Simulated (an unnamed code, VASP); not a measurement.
AsC in VASP and in the unnamed code

POSCAR

```
AsC
1.0
    0.0000000000      2.3992690000      2.3992690000
    2.3992690000      0.0000000000      2.3992690000
    2.3992690000      2.3992690000      0.0000000000
C As
1 1
Direct
    0.0000000000      0.0000000000      0.0000000000
    0.5000000000      0.5000000000      0.5000000000
```

File INCAR.step1:

```
PREC     = Accurate       # precision mode
ENCUT    = 600            # plane-wave cutoff, eV
ISMEAR   = -1             # smearing method
SIGMA    = 0.1            # smearing width, eV
LREAL    = False          # projectors in reciprocal space
LASPH    = True           # aspherical terms in the spheres
NELM     = 100            # most SCF steps
GGA      = PE             # functional
ALGO     = Normal         # electronic algorithm
EDIFF    = 1E-4           # SCF threshold, eV
LWAVE    = True           # write WAVECAR
LCHARG   = False          # write CHGCAR
```

INCAR.step2

```
PREC     = Accurate       # precision mode
ENCUT    = 600            # plane-wave cutoff, eV
EDIFF    = 1E-6           # SCF threshold, eV
ISMEAR   = -1             # smearing method
SIGMA    = 0.1            # smearing width, eV
LREAL    = False          # projectors in reciprocal space
LASPH    = True           # aspherical terms in the spheres
NELM     = 100            # most SCF steps
ALGO     = Normal         # electronic algorithm
ISIF     = 3              # what is computed and relaxed
LWAVE    = False          # write WAVECAR
LCHARG   = False          # write CHGCAR
METAGGA  = R2SCAN         # meta-GGA
LMIXTAU  = True         
IBRION   = 2              # ionic algorithm
NSW      = 60             # ionic steps
EDIFFG   = -0.01          # ionic threshold
ISTART   = 1
```

Contents of KPOINTS:

```
regular mesh
0
Gamma
  6 6 6
```

Input for the unnamed code:

```yaml
crystal:
  lattice:
    - [0.0, 2.399269, 2.399269]
    - [2.399269, 0.0, 2.399269]
    - [2.399269, 2.399269, 0.0]
  atoms:
    - { symbol: C, position: [0.0, 0.0, 0.0] }
    - { symbol: As, position: [0.5, 0.5, 0.5] }
  symmetry: { tolerance: 0.0003 }
kpoints:
  mp_grid: { grid: [6, 6, 6], shift: [0, 0, 0] }
magnetization:
  spin_polarized: false
scf:
  occupations: { method: fermi_dirac }
hamiltonian:
  pseudopotentials: { kind: paw }
  xc: r2scan
basis:
  ecutwfc: 500
output:
  forces: true
  stress: true
  eigenvalues: true
relax:
  max_steps: 40
  cell: {}
```

The cell was built by a generator and needn't be a form met in nature.

Alike in both runs: task relaxation of cell and atoms; functional r2SCAN; k mesh 6 × 6 × 6; no spin polarisation.

```csv
,VASP,unnamed code
version,VASP 6.6.1,unnamed code
potentials or method,"VASP PAW PBE potentials, release 64 (C, As)",PAW plane waves
plane-wave cutoff (eV),600,500
occupations,"fermi-dirac, width 0.1 eV",fermi-dirac
valence electrons in the cell,9,19
```

VASP gave:

- gap on the k mesh at the Fermi level, each at its own relaxed structure (eV): none
- relaxed volume (Å³/atom): 11.00
- relaxed cell length with the largest relative difference (Å): 3.145
- energy change over the relaxation (meV/atom): -246

What did the unnamed code give for the same quantities?

gap on the k mesh at the Fermi level, each at its own relaxed structure (eV): none; relaxed volume (Å³/atom): 11.00; relaxed cell length with the largest relative difference (Å): 3.145; energy change over the relaxation (meV/atom): -244.

A gap of «none» marks a metal or a gap that the smearing closes. The two sets of potentials don't hold the same shells in valence.

Caveats: the k mesh is coarse (spacing up to 0.38 Å⁻¹), so the values aren't converged; the volume moved by over 15 %; the PAW data sets were made with another functional, which shifts forces and pressure a little (VASP).

How long it took:

|  | VASP | unnamed code |
| --- | --- | --- |
| wall time | not given | 11 s |
| run on | 1 core | 1 thread |
| processor | Intel Xeon 6975P-C (Granite Rapids) | Arm Neoverse V1 |
| launch command | `mpirun -np 1 vasp_std > vasp.out` | `dft run input.yaml --threads 1 --pin off --max-ram 2560MiB --backend cpu --events-out ev --progress --plain --runs-dir out` |

Each run was timed once on a shared host, so it is rough. The unnamed code's time covers its whole relaxation, of 7 steps. The unnamed code was a development build.
